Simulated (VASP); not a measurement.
# MnO2: X-ray absorption with a core hole

Aim: an X-ray absorption edge of MnO2 by the supercell core-hole method. The cell has space group P-3m1, a computed entry that need not be the common form of this compound. The start is a computed cell from the Materials Project.

Method: LDA, DFT+U (Mn d 4 eV), spin-polarised from a ferromagnetic start; plane waves and PAW (Mn_pv, Mn_pv, O), in the first sound run; inputs show where later runs differ, in VASP 6.6.1.

## (1) Set-up

The structure is trigonal, space group P-3m1 (No. 164). The conventional cell has a = 2.857 Å, b = 2.857 Å, c = 4.601 Å, α = 90.00°, β = 90.00°, γ = 120.00°. Nearest to Mn lie 6 O at 1.90 Å. Nearest to O lie 3 Mn at 1.90 Å. Farther neighbours and most contacts between anions are not listed.

As a file:

```xyz
12
Lattice="-1.4283 -2.4739 -4.6014 1.4283 2.4739 -4.6014 5.7132 0.0000 0.0000" Properties=species:S:1:pos:R:3 pbc="T T T"
Mn    0.0000    0.0000   -2.3007
Mn    0.0000    0.0000   -6.9021
Mn    2.8566    0.0000   -2.3007
Mn    2.8566    0.0000   -6.9021
O     4.2849   -0.8246   -5.9528
O     5.7132    1.6492   -5.9528
O     1.4283   -0.8246   -5.9528
O     2.8566    1.6492   -5.9528
O     1.4283    0.8246   -3.2499
O     0.0000   -1.6492   -3.2499
O     4.2849    0.8246   -3.2499
O     2.8566   -1.6492   -3.2499
```

## (2) Supercell without a hole

The cell without a hole gives, with ICORELEVEL = 1, the Kohn-Sham core levels of the initial state. It is a supercell, which puts a hole 5.4 Å from its nearest image.

INCAR

```
SYSTEM = MnO2
PREC = Accurate
ENCUT = 400
EDIFF = 1E-05
NELM = 100
ISMEAR = 0
SIGMA = 0.05
LREAL = .FALSE.
ALGO = Normal
GGA = CA
NBANDS = 78
ISPIN = 2
MAGMOM = 4 4 4 4 0 0 0 0 0 0 0 0
LDAU = .TRUE.
LDAUTYPE = 2
LDAUL = 2 2 -1
LDAUU = 4 4 0
LDAUJ = 0 0 0
LDAUPRINT = 1
LASPH = .TRUE.
LMAXMIX = 4
LWAVE = .FALSE.
LCHARG = .FALSE.
KPAR = 4
NCORE = 2
ICORELEVEL = 1
```

POSCAR

```
MnO2
1.0
   -1.4282890902     -2.4738692722     -4.6013740589
    1.4282890902      2.4738692722     -4.6013740589
    5.7131563608      0.0000000000      0.0000000000
Mn Mn O
1 3 8
Direct
    0.2500000000      0.2500000000      0.0000000000
    0.7500000000      0.7500000000      0.0000000000
    0.2500000000      0.2500000000      0.5000000000
    0.7500000000      0.7500000000      0.5000000000
    0.8135203817      0.4801870484      0.8333333333
    0.3135203816      0.9801870484      0.8333333333
    0.8135203817      0.4801870484      0.3333333333
    0.3135203816      0.9801870484      0.3333333333
    0.1864796184      0.5198129516      0.1666666667
    0.6864796184      0.0198129517      0.1666666667
    0.1864796184      0.5198129516      0.6666666667
    0.6864796184      0.0198129517      0.6666666667
```

KPOINTS

```
Automatic mesh
0
Gamma
4 4 3
0 0 0
```

Potentials, in the order of the species: Mn_pv, Mn_pv and O (PBE family, release 64).

The run is started by

```bash
> mpirun -np 8 vasp_std
```

The log of the run:

```text
[banner, memory and clock lines left out]
running    8 mpi-ranks, on    1 nodes
 distrk:  each k-point on    2 cores,    4 groups
 distr:  one band on    2 cores,    1 groups

 POSCAR found type information on POSCAR MnMnO
 POSCAR found :  3 types and      12 ions
|                                                                             |
|               ----> ADVICE to this user running VASP <----                  |
|                                                                             |
|     You enforced a specific xc type in the INCAR file but a different       |
|     [... a line on the potential file left out ...]
|     I HOPE YOU KNOW WHAT YOU ARE DOING!                                     |
|                                                                             |

 LDA part: xc-table for (Slater(with rela. corr.)+CA(PZ))
 , standard interpolation
|                                                                             |
|           W    W    AA    RRRRR   N    N  II  N    N   GGGG   !!!           |
|           W    W   A  A   R    R  NN   N  II  NN   N  G    G  !!!           |
|           W    W  A    A  R    R  N N  N  II  N N  N  G       !!!           |
|           W WW W  AAAAAA  RRRRR   N  N N  II  N  N N  G  GGG   !            |
|           WW  WW  A    A  R   R   N   NN  II  N   NN  G    G                |
|           W    W  A    A  R    R  N    N  II  N    N   GGGG   !!!           |
|                                                                             |
|     Your reciprocal lattice and k-lattice belong to different lattice       |
|     classes:                                                                |
|                                                                             |
|        The reciprocal lattice is body-centered orthorhombic,                |
|        whereas your k-lattice is base-centered monoclinic.                  |
|                                                                             |
|     Results are often still useful ...                                      |
|                                                                             |

 POSCAR, INCAR and KPOINTS ok, starting setup
 FFT: planning ... GRIDC
 FFT: planning ... GRID_SOFT
 FFT: planning ... GRID
 WAVECAR not read
 entering main loop
       N       E                     dE             d eps       ncg     rms          rms(c)
DAV:   1     0.119479464959E+04    0.11948E+04   -0.45723E+04  8488   0.128E+03
DAV:   2     0.190095445411E+02   -0.11758E+04   -0.10620E+04  8342   0.412E+02
DAV:   3    -0.115127109549E+03   -0.13414E+03   -0.12959E+03  8938   0.155E+02
DAV:   4    -0.118363678714E+03   -0.32366E+01   -0.32234E+01  9168   0.258E+01
DAV:   5    -0.118392671150E+03   -0.28992E-01   -0.28980E-01  9110   0.256E+00    0.625E+01
DAV:   6    -0.103952172820E+03    0.14440E+02   -0.11227E+02 10228   0.915E+01    0.584E+01
DAV:   7    -0.952747323119E+02    0.86774E+01   -0.50980E+01  9066   0.720E+01    0.269E+01
DAV:   8    -0.937141903800E+02    0.15605E+01   -0.63708E+00  9164   0.158E+01    0.107E+01
DAV:   9    -0.937188294078E+02   -0.46390E-02   -0.82083E-01 10338   0.102E+01    0.523E+00
DAV:  10    -0.936480167532E+02    0.70813E-01   -0.65167E-01  9396   0.558E+00    0.153E+00
DAV:  11    -0.936501886579E+02   -0.21719E-02   -0.30861E-02  9302   0.104E+00    0.730E-01
DAV:  12    -0.936517698755E+02   -0.15812E-02   -0.55961E-03  9454   0.294E-01    0.394E-01
DAV:  13    -0.936517591444E+02    0.10731E-04   -0.60657E-04  9848   0.244E-01    0.127E-01
DAV:  14    -0.936518091737E+02   -0.50029E-04   -0.19738E-04  9330   0.125E-01    0.659E-02
DAV:  15    -0.936518188677E+02   -0.96940E-05   -0.56383E-05  8408   0.744E-02
   1 F= -.93651819E+02 E0= -.93651819E+02  d E =-.150966E-30  mag=    12.0000
```

The job ended after 47 s (8 MPI ranks of Intel Xeon Platinum 8559C (Emerald Rapids), shared host; peak memory 1.9 GiB).

The logs omit lines about the potential files and the build; timing stands in the text.

From OUTCAR (step 2):

```text
ion  position               nearest neighbor table
   1  0.250  0.250  0.000-   8 1.90  11 1.90   9 1.90   6 1.90   5 1.90  10 1.90   3 2.86   3 2.86
                             2 2.86   4 2.86   2 2.86   4 2.86
   2  0.750  0.750  0.000-   7 1.90   5 1.90  12 1.90  10 1.90   6 1.90   9 1.90   4 2.86   4 2.86
                             1 2.86   3 2.86   1 2.86   3 2.86
   3  0.250  0.250  0.500-   6 1.90   9 1.90   8 1.90  11 1.90   7 1.90  12 1.90   1 2.86   1 2.86
                             2 2.86   4 2.86   4 2.86   2 2.86
   4  0.750  0.750  0.500-   5 1.90   7 1.90  10 1.90  12 1.90  11 1.90   8 1.90   2 2.86   2 2.86
                             1 2.86   3 2.86   3 2.86   1 2.86
   5  0.814  0.480  0.833-   4 1.90   2 1.90   1 1.90
   6  0.314  0.980  0.833-   3 1.90   1 1.90   2 1.90
   7  0.814  0.480  0.333-   2 1.90   4 1.90   3 1.90
   8  0.314  0.980  0.333-   1 1.90   3 1.90   4 1.90
   9  0.186  0.520  0.167-   3 1.90   1 1.90   2 1.90
  10  0.686  0.020  0.167-   4 1.90   2 1.90   1 1.90
  11  0.186  0.520  0.667-   1 1.90   3 1.90   4 1.90
  12  0.686  0.020  0.667-   2 1.90   4 1.90   3 1.90

  LATTYP: Found a face centered orthorhombic cell.
 ALAT       =     5.7131563609
 B/A-ratio  =     1.6107992739
 C/A-ratio  =     1.7320508075

 Subroutine GETGRP returns: Found  4 space group operations
 (whereof  2 operations were pure point group operations)

The static configuration has the point symmetry C_1h.
 The point group associated with its full space group is C_2h.

 Found     26 irreducible k-points:

   k-points           NKPTS =     26   k-points in BZ     NKDIM =     26   number of bands    NBANDS=     78

   dimension x,y,z NGX =    36 NGY =   36 NGZ =   40
   dimension x,y,z NGXF=    72 NGYF=   72 NGZF=   80

   ENCUT  =  400.0 eV  29.40 Ry    5.42 a.u.   8.83  8.83  9.32*2*pi/ulx,y,z

   NELECT =     100.0000    total number of electrons

 k-points in reciprocal lattice and weights: Automatic mesh
   0.00000000  0.00000000  0.00000000       0.021
   0.25000000 -0.00000000  0.00000000       0.042
   0.50000000 -0.00000000  0.00000000       0.021
  -0.00000000  0.25000000  0.00000000       0.042
   0.25000000  0.25000000  0.00000000       0.042
   0.50000000  0.25000000  0.00000000       0.042
  -0.25000000  0.25000000  0.00000000       0.042
  -0.00000000  0.50000000  0.00000000       0.021
   0.25000000  0.50000000  0.00000000       0.042
[...]
0.50000000 -0.25000000  0.33333333       0.042
  -0.25000000 -0.25000000  0.33333333       0.042

atom =   1  type =  1  l = 2

 onsite density matrix

spin component  1

  0.7922  0.0000 -0.0000  0.2031 -0.0000
  0.0000  0.7219 -0.0000 -0.0000  0.2031
 -0.0000 -0.0000  0.9619  0.0000  0.0000
  0.2031 -0.0000  0.0000  0.7219  0.0000
 -0.0000  0.2031  0.0000  0.0000  0.7922

spin component  2

  0.2051 -0.0000 -0.0000 -0.1192 -0.0000
 -0.0000  0.2242  0.0000 -0.0000 -0.1192
 -0.0000  0.0000  0.0914 -0.0000  0.0000
 -0.1192 -0.0000 -0.0000  0.2242 -0.0000
 -0.0000 -0.1192  0.0000 -0.0000  0.2051

 occupancies and eigenvectors

  o =  0.0914  v =  0.0000  0.0000  0.0000  0.0000  0.0000 -0.0015  0.0008 -1.0000 -0.0014  0.0009      0.0000  0.0000  0.0000  0.0000  0.0000  0.0000  0.0000  0.0000  0.0000  0.0000
  o =  0.0950  v =  0.0000  0.0000  0.0000  0.0000  0.0000  0.3673  0.5875  0.0000  0.3392  0.6362      0.0000  0.0000  0.0000  0.0000  0.0000  0.0000  0.0000  0.0000  0.0000  0.0000
  o =  0.0951  v =  0.0000  0.0000  0.0000  0.0000  0.0000  0.6363 -0.3391 -0.0024  0.5874 -0.3674      0.0000  0.0000  0.0000  0.0000  0.0000  0.0000  0.0000  0.0000  0.0000  0.0000
  o =  0.3343  v =  0.0000  0.0000  0.0000  0.0000  0.0000  0.3392 -0.6362  0.0000 -0.3673  0.5875      0.0000  0.0000  0.0000  0.0000  0.0000  0.0000  0.0000  0.0000  0.0000  0.0000
  o =  0.3343  v =  0.0000  0.0000  0.0000  0.0000  0.0000 -0.5874 -0.3674 -0.0000  0.6363  0.3392      0.0000  0.0000  0.0000  0.0000  0.0000  0.0000  0.0000  0.0000  0.0000  0.0000
  o =  0.5509  v = -0.3220  0.6625  0.0000  0.3825 -0.5577  0.0000  0.0000  0.0000  0.0000  0.0000      0.0000  0.0000  0.0000  0.0000  0.0000  0.0000  0.0000  0.0000  0.0000  0.0000
  o =  0.5510  v =  0.5577  0.3825  0.0000 -0.6626 -0.3220  0.0000  0.0000  0.0000  0.0000  0.0000      0.0000  0.0000  0.0000  0.0000  0.0000  0.0000  0.0000  0.0000  0.0000  0.0000
  o =  0.9619  v =  0.0010 -0.0005  1.0000  0.0009 -0.0006  0.0000  0.0000  0.0000  0.0000  0.0000      0.0000  0.0000  0.0000  0.0000  0.0000  0.0000  0.0000  0.0000  0.0000  0.0000
  o =  0.9631  v = -0.3825 -0.5577 -0.0000 -0.3220 -0.6625  0.0000  0.0000  0.0000  0.0000  0.0000      0.0000  0.0000  0.0000  0.0000  0.0000  0.0000  0.0000  0.0000  0.0000  0.0000
  o =  0.9631  v =  0.6626 -0.3220 -0.0015  0.5576 -0.3825  0.0000  0.0000  0.0000  0.0000  0.0000      0.0000  0.0000  0.0000  0.0000  0.0000  0.0000  0.0000  0.0000  0.0000  0.0000

atom =   2  type =  2  l = 2

 onsite density matrix

spin component  1

  0.7922  0.0000 -0.0000  0.2031 -0.0000
  0.0000  0.7219 -0.0000 -0.0000  0.2031
 -0.0000 -0.0000  0.9618  0.0000  0.0000
  0.2031 -0.0000  0.0000  0.7219  0.0000
 -0.0000  0.2031  0.0000  0.0000  0.7922

spin component  2

 occupancies and eigenvectors

  o =  0.0914  v =  0.0000  0.0000  0.0000  0.0000  0.0000 -0.0014  0.0008 -1.0000 -0.0013  0.0008      0.0000  0.0000  0.0000  0.0000  0.0000  0.0000  0.0000  0.0000  0.0000  0.0000
  o =  0.0950  v =  0.0000  0.0000  0.0000  0.0000  0.0000  0.3673  0.5875  0.0000  0.3392  0.6362      0.0000  0.0000  0.0000  0.0000  0.0000  0.0000  0.0000  0.0000  0.0000  0.0000
  o =  0.0951  v =  0.0000  0.0000  0.0000  0.0000  0.0000  0.6363 -0.3392 -0.0022  0.5874 -0.3674      0.0000  0.0000  0.0000  0.0000  0.0000  0.0000  0.0000  0.0000  0.0000  0.0000
  o =  0.3343  v =  0.0000  0.0000  0.0000  0.0000  0.0000  0.3392 -0.6362  0.0000 -0.3673  0.5875      0.0000  0.0000  0.0000  0.0000  0.0000  0.0000  0.0000  0.0000  0.0000  0.0000
  o =  0.3343  v =  0.0000  0.0000  0.0000  0.0000  0.0000 -0.5874 -0.3674 -0.0000  0.6363  0.3392      0.0000  0.0000  0.0000  0.0000  0.0000  0.0000  0.0000  0.0000  0.0000  0.0000
  o =  0.5509  v =  0.3220 -0.6626 -0.0000 -0.3825  0.5577  0.0000  0.0000  0.0000  0.0000  0.0000      0.0000  0.0000  0.0000  0.0000  0.0000  0.0000  0.0000  0.0000  0.0000  0.0000
  o =  0.5510  v = -0.5576 -0.3825 -0.0000  0.6626  0.3220  0.0000  0.0000  0.0000  0.0000  0.0000      0.0000  0.0000  0.0000  0.0000  0.0000  0.0000  0.0000  0.0000  0.0000  0.0000
  o =  0.9618  v = -0.0011  0.0006 -1.0000 -0.0010  0.0006  0.0000  0.0000  0.0000  0.0000  0.0000      0.0000  0.0000  0.0000  0.0000  0.0000  0.0000  0.0000  0.0000  0.0000  0.0000
[...]
o =  0.5510  v = -0.5529 -0.3921 -0.0000  0.6570  0.3300  0.0000  0.0000  0.0000  0.0000  0.0000      0.0000  0.0000  0.0000  0.0000  0.0000  0.0000  0.0000  0.0000  0.0000  0.0000
  o =  0.9619  v = -0.0025  0.0010 -1.0000 -0.0021  0.0012  0.0000  0.0000  0.0000  0.0000  0.0000      0.0000  0.0000  0.0000  0.0000  0.0000  0.0000  0.0000  0.0000  0.0000  0.0000
  o =  0.9632  v =  0.4004  0.5487 -0.0004  0.3370  0.6519  0.0000  0.0000  0.0000  0.0000  0.0000      0.0000  0.0000  0.0000  0.0000  0.0000  0.0000  0.0000  0.0000  0.0000  0.0000
  o =  0.9632  v =  0.6519 -0.3370 -0.0036  0.5487 -0.4004  0.0000  0.0000  0.0000  0.0000  0.0000      0.0000  0.0000  0.0000  0.0000  0.0000  0.0000  0.0000  0.0000  0.0000  0.0000

atom =   4  type =  2  l = 2

 onsite density matrix

spin component  1

spin component  2

 occupancies and eigenvectors

  o =  0.0914  v =  0.0000  0.0000  0.0000  0.0000  0.0000 -0.0011  0.0005 -1.0000 -0.0010  0.0005      0.0000  0.0000  0.0000  0.0000  0.0000  0.0000  0.0000  0.0000  0.0000  0.0000
  o =  0.0950  v =  0.0000  0.0000  0.0000  0.0000  0.0000  0.3651  0.5887 -0.0001  0.3371  0.6375      0.0000  0.0000  0.0000  0.0000  0.0000  0.0000  0.0000  0.0000  0.0000  0.0000
  o =  0.0951  v =  0.0000  0.0000  0.0000  0.0000  0.0000  0.6376 -0.3371 -0.0016  0.5886 -0.3651      0.0000  0.0000  0.0000  0.0000  0.0000  0.0000  0.0000  0.0000  0.0000  0.0000
  o =  0.3343  v =  0.0000  0.0000  0.0000  0.0000  0.0000  0.3388 -0.6365  0.0000 -0.3669  0.5878      0.0000  0.0000  0.0000  0.0000  0.0000  0.0000  0.0000  0.0000  0.0000  0.0000
  o =  0.3343  v =  0.0000  0.0000  0.0000  0.0000  0.0000 -0.5877 -0.3670 -0.0000  0.6366  0.3387      0.0000  0.0000  0.0000  0.0000  0.0000  0.0000  0.0000  0.0000  0.0000  0.0000
  o =  0.5509  v =  0.3139 -0.6680 -0.0000 -0.3729  0.5623  0.0000  0.0000  0.0000  0.0000  0.0000      0.0000  0.0000  0.0000  0.0000  0.0000  0.0000  0.0000  0.0000  0.0000  0.0000
  o =  0.5510  v = -0.5622 -0.3729 -0.0000  0.6680  0.3139  0.0000  0.0000  0.0000  0.0000  0.0000      0.0000  0.0000  0.0000  0.0000  0.0000  0.0000  0.0000  0.0000  0.0000  0.0000
  o =  0.9619  v = -0.0022  0.0013 -1.0000 -0.0019  0.0015  0.0000  0.0000  0.0000  0.0000  0.0000      0.0000  0.0000  0.0000  0.0000  0.0000  0.0000  0.0000  0.0000  0.0000  0.0000
  o =  0.9632  v =  0.3644  0.5662  0.0004  0.3067  0.6727  0.0000  0.0000  0.0000  0.0000  0.0000      0.0000  0.0000  0.0000  0.0000  0.0000  0.0000  0.0000  0.0000  0.0000  0.0000
  o =  0.9632  v =  0.6727 -0.3067 -0.0036  0.5662 -0.3644  0.0000  0.0000  0.0000  0.0000  0.0000      0.0000  0.0000  0.0000  0.0000  0.0000  0.0000  0.0000  0.0000  0.0000  0.0000

 the core state eigenenergies are
   1-  1s  -6421.2139  2s   -736.2912  2p   -622.5071  3s    -77.1947
   2-  1s  -6421.2132  2s   -736.2905  2p   -622.5064  3s    -77.1943
   3-  1s  -6421.2160  2s   -736.2931  2p   -622.5091  3s    -77.1958
   4-  1s  -6421.2160  2s   -736.2931  2p   -622.5091  3s    -77.1958
   5-  1s   -502.9229
   6-  1s   -502.9229
   7-  1s   -502.9227
   8-  1s   -502.9227
   9-  1s   -502.9229
  10-  1s   -502.9229
  11-  1s   -502.9227
  12-  1s   -502.9227

 E-fermi :   2.6357

 spin component 1
 k-point     1 :       0.0000    0.0000    0.0000
  band No.  band energies     occupation
    ...
     52       1.2606      1.00000
     53       1.5029      1.00000
     54       1.6009      1.00000
     55       1.6010      1.00000
     56       1.8989      1.00000
     57       4.7255      0.00000
     58       4.7566      0.00000
     59       4.7568      0.00000
     60       5.3113      0.00000
     61       5.3116      0.00000
    ...

 k-point     2 :       0.2500   -0.0000    0.0000
  band No.  band energies     occupation
    ...
     52       1.5606      1.00000
     53       1.5804      1.00000
     54       1.6601      1.00000
     55       1.7619      1.00000
     56       2.1480      1.00000
     57       4.3250      0.00000
     58       4.5835      0.00000
     59       4.7914      0.00000
     60       5.0285      0.00000
     61       5.0762      0.00000
    ...

 k-point     3 :       0.5000   -0.0000    0.0000
  band No.  band energies     occupation
    ...
     52       1.5490      1.00000
     53       1.7365      1.00000
     54       1.7365      1.00000
     55       2.1925      1.00000
     56       2.1925      1.00000
     57       4.1575      0.00000
     58       4.1576      0.00000
     59       4.5911      0.00000
     60       4.5912      0.00000
     61       4.8307      0.00000
    ...

 k-point     4 :      -0.0000    0.2500    0.0000
  band No.  band energies     occupation
    ...
     52       1.3843      1.00000
     53       1.5267      1.00000
     54       1.5449      1.00000
     55       1.6261      1.00000
     56       2.1393      1.00000
     57       4.6242      0.00000
     58       4.6532      0.00000
     59       4.7441      0.00000
     60       5.0380      0.00000
     61       5.0560      0.00000
    ...

 k-point     5 :       0.2500    0.2500    0.0000
  band No.  band energies     occupation
    ...
     52       1.1062      1.00000
     53       1.1062      1.00000
     54       1.5768      1.00000
     55       1.5769      1.00000
     56       2.0145      1.00000
     57       4.7463      0.00000
     58       4.7463      0.00000
     59       4.7465      0.00000
     60       5.3602      0.00000
     61       5.3604      0.00000
    ...

 k-point     6 :       0.5000    0.2500    0.0000
  band No.  band energies     occupation
    ...
     52       1.3842      1.00000
     53       1.5450      1.00000
     54       1.6338      1.00000
     55       1.6437      1.00000
     56       2.2293      1.00000
     57       4.4111      0.00000
     58       4.6530      0.00000
     59       4.7442      0.00000
     60       5.0173      0.00000
     61       5.0559      0.00000
    ...

  Total       -8.0731624     -8.0571735     -8.8446799      0.0138468     -0.0003029      0.0005246
  in kB      -99.4452119    -99.2482611   -108.9487647      0.1705644     -0.0037307      0.0064618
  external PRESSURE =    -102.5474125 kB  Pullay stress =       0.0000000 kB

  energy-cutoff  :      400.00
  volume of cell :      130.07
      direct lattice vectors                 reciprocal lattice vectors
    -1.428289090 -2.473869272 -4.601374059     0.000000000 -0.202112539 -0.108663194
     1.428289090  2.473869272 -4.601374059     0.000000000  0.202112539 -0.108663194
     5.713156361  0.000000000  0.000000000     0.175034593 -0.101056270  0.000000000

 POSITION                                       TOTAL-FORCE (eV/Angst)
 -----------------------------------------------------------------------------------
      0.00000      0.00000     -2.30069         0.000000     -0.000000      0.000000
      0.00000      0.00000     -6.90206         0.000000     -0.000000     -0.000000
      2.85658      0.00000     -2.30069         0.000000     -0.000000     -0.000000
      2.85658      0.00000     -6.90206         0.000000      0.000000     -0.000000
      4.28487     -0.82462     -5.95283        -0.000624      0.000303     -0.206313
      5.71316      1.64925     -5.95283        -0.000574      0.000389     -0.206313
      1.42829     -0.82462     -5.95283        -0.000722      0.000417     -0.206174
      2.85658      1.64925     -5.95283        -0.000767      0.000443     -0.206160
      1.42829      0.82462     -3.24992         0.000574     -0.000389      0.206313
      0.00000     -1.64925     -3.24992         0.000624     -0.000303      0.206313
      4.28487      0.82462     -3.24992         0.000767     -0.000443      0.206160
      2.85658     -1.64925     -3.24992         0.000722     -0.000417      0.206174
 -----------------------------------------------------------------------------------
    total drift:                                0.000000      0.000000      0.000002

  FREE ENERGIE OF THE ION-ELECTRON SYSTEM (eV)
  ---------------------------------------------------
  free  energy   TOTEN  =       -93.6518188677 eV

  energy  without entropy=      -93.6518188677  energy(sigma->0) =      -93.65181887

[... 6 further parts left out ...]
```

The magnetic state follows from one typed start and may not be the lowest. These are scalar-relativistic Kohn-Sham levels of the ground state, with no core hole, so they are not binding energies. The PAW data sets were made with PBE, though LDA sets exist; this is a small mismatch.

Numbers from this step:

* free energy (TOTEN): -93.6518 eV
* Fermi energy: 2.636 eV
* pressure: -10.25 GPa
* moment of the cell, from the last line of the log: 12 μB

(Continued in part 2 of 3.)

[Lines on the potential files, build, host, timing and source positions are cut from VASP's logs without a mark.]

[Logs are printed without paths, hosts, clocks, repeated set-up lines and the standing remarks that a program may print on its own settings, such as how far it seeks lower states.]

[Hosts, paths, dates, database ids (printed as entryN), source tags and the programs' standing remarks are cut or masked in the printed files.]
